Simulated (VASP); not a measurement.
All values below come from LDA (Ceperley-Alder, Perdew-Zunger), VASP's LDA PAW potentials (set 64) (plane waves; VASP).

The input files of a VASP run:

### POSCAR
```
BaO2
1
   -1.8836367106     1.8836367106     3.3561265719
    1.8836367106    -1.8836367106     3.3561265719
    1.8836367106     1.8836367106    -3.3561265719
Ba O
1 2
Direct
  0.0000000000   0.0000000000   0.0000000000
  0.3907005574   0.3907005574   0.0000000000
  0.6092994426   0.6092994426   0.0000000000
```

INCAR:
```
SYSTEM=BaO2
PREC=Accurate; ENCUT=520; LREAL=.FALSE.
LASPH=.TRUE.; ICHARG=11
EDIFF=1E-7; NELM=100; ALGO=Normal
LMAXMIX=4
ISMEAR=0; SIGMA=0.05
LWAVE=.FALSE.; LCHARG=.FALSE.; LORBIT=11
```

KPOINTS:
```
k-points along high-symmetry lines
10
Line-mode
Reciprocal
  0.000000   0.000000   0.000000 ! GAMMA
  0.000000   0.000000   0.500000 ! X

  0.000000   0.000000   0.500000 ! X
  0.250000   0.250000   0.250000 ! P

  0.250000   0.250000   0.250000 ! P
  0.000000   0.500000   0.000000 ! N

  0.000000   0.500000   0.000000 ! N
  0.000000   0.000000   0.000000 ! GAMMA

  0.000000   0.000000   0.000000 ! GAMMA
  0.500000   0.500000  -0.500000 ! M

  0.500000   0.500000  -0.500000 ! M
  0.327389   0.672611  -0.327389 ! S

 -0.327389   0.327389   0.327389 ! S_0
  0.000000   0.000000   0.000000 ! GAMMA

  0.000000   0.000000   0.500000 ! X
 -0.154779   0.154779   0.500000 ! R

  0.500000   0.500000  -0.154779 ! G
  0.500000   0.500000  -0.500000 ! M
```

POTCAR, in this order: Ba_sv O (LDA.64 set). Program: vasp_std. Read from the step before: CHGCAR.

Output of the run:

**OUTCAR**
```
 ion  position               nearest neighbor table
   1  0.000  0.000  0.000-   2 2.62   3 2.62   3 2.76   2 2.76   3 2.76   3 2.76   3 2.76   2 2.76
                             2 2.76   2 2.76
   2  0.391  0.391  0.000-   3 1.47   1 2.62   1 2.76   1 2.76   1 2.76   1 2.76
   3  0.609  0.609  0.000-   2 1.47   1 2.62   1 2.76   1 2.76   1 2.76   1 2.76
  LATTYP: Found a body centered tetragonal cell.
 ALAT       =     3.7672734212
 C/A-ratio  =     1.7817270990
 Subroutine PRICEL returns:
 Original cell was already a primitive cell.
 Subroutine GETGRP returns: Found 16 space group operations
The static configuration has the point symmetry D_4h.
The dynamic configuration has the point symmetry D_4h.
 Subroutine INISYM returns: Found 16 space group operations
   k-points           NKPTS =     90   k-points in BZ     NKDIM =     90   number of bands    NBANDS=     15
   number of dos      NEDOS =    301   number of ions     NIONS =      3
   total plane-waves  NPLWV =  32768
   dimension x,y,z NGX =    32 NGY =   32 NGZ =   32
   dimension x,y,z NGXF=    64 NGYF=   64 NGZF=   64
   ions per type =               1   2
   PREC   = accura    normal or accurate (medium, high low for compatibility)
   ISTART =      0    job   : 0-new  1-cont  2-samecut
   ICHARG =     11    charge: 1-file 2-atom 10-const
   ISPIN  =      1    spin polarized calculation?
   LNONCOLLINEAR =      F non collinear calculations
...
```

### OSZICAR
```
       N       E                     dE             d eps       ncg     rms          rms(c)
DAV:   1     0.126351397966E+03    0.12635E+03   -0.11984E+04  2700   0.139E+03
DAV:   2    -0.129103550635E+02   -0.13926E+03   -0.13551E+03  3699   0.265E+02
DAV:   3    -0.189296240395E+02   -0.60193E+01   -0.59208E+01  3817   0.609E+01
DAV:   4    -0.190289822856E+02   -0.99358E-01   -0.99346E-01  3486   0.686E+00
DAV:   5    -0.190308586487E+02   -0.18764E-02   -0.18763E-02  3868   0.705E-01
DAV:   6    -0.190308956906E+02   -0.37042E-04   -0.37042E-04  3461   0.779E-02
DAV:   7    -0.190308967835E+02   -0.10930E-05   -0.10930E-05  3703   0.100E-02
DAV:   8    -0.190308968310E+02   -0.47493E-07   -0.47475E-07  2640   0.180E-03
   1 F= -.19030897E+02 E0= -.19030897E+02  d E =-.183900E-18
```

OUTCAR:
```
 val. band max:        2.3953911522   @ k =   0.5000   0.5000  -0.5000

 cond. band min:       4.2672661295   @ k =   0.5000   0.5000  -0.5000



 k-point     1 :       0.0000    0.0000    0.0000
  band No.  band energies     occupation
      1     -23.7812      2.00000
      2     -18.2836      2.00000
      3     -11.6128      2.00000
      4      -8.4428      2.00000
      5      -8.4428      2.00000
      6      -8.4216      2.00000
      7      -4.1629      2.00000
      8      -1.2003      2.00000
      9      -1.2003      2.00000
     10       1.1228      2.00000
     11       1.1228      2.00000
     12       5.4986      0.00000
     13       6.9572      0.00000
     14       7.6242      0.00000
     15       9.6946      0.00000

 k-point     2 :       0.0000    0.0000    0.0556
  band No.  band energies     occupation
      1     -23.7654      2.00000
      2     -18.3068      2.00000
      3     -11.6254      2.00000
      4      -8.4783      2.00000
      5      -8.4206      2.00000
      6      -8.4073      2.00000
      7      -4.1459      2.00000
      8      -1.3766      2.00000
      9      -1.1949      2.00000
     10       1.0803      2.00000
     11       1.1982      2.00000
     12       5.6522      0.00000
     13       7.1528      0.00000
     14       7.6155      0.00000
     15       9.7419      0.00000

 k-point     3 :       0.0000    0.0000    0.1111
  band No.  band energies     occupation
      1     -23.7203      2.00000
      2     -18.3691      2.00000
      3     -11.6632      2.00000
      4      -8.5788      2.00000
      5      -8.4126      2.00000
      6      -8.3329      2.00000
      7      -4.0963      2.00000
      8      -1.7866      2.00000
      9      -1.1756      2.00000
     10       0.9605      2.00000
     11       1.4060      2.00000
     12       6.1000      0.00000
     13       7.5902      0.00000
     14       7.6167      0.00000
     15       9.7086      0.00000

...
```

The density is held fixed in this step, so its total energy and stress have no physical meaning. Unless said otherwise, spin-orbit coupling is left out, though it shifts the bands of the heavy elements here.

The structure comes from a computed database's BaO2 entry (I4/mmm); how it stands against other phases isn't given here. It was relaxed first, which changed the volume by -6 %.
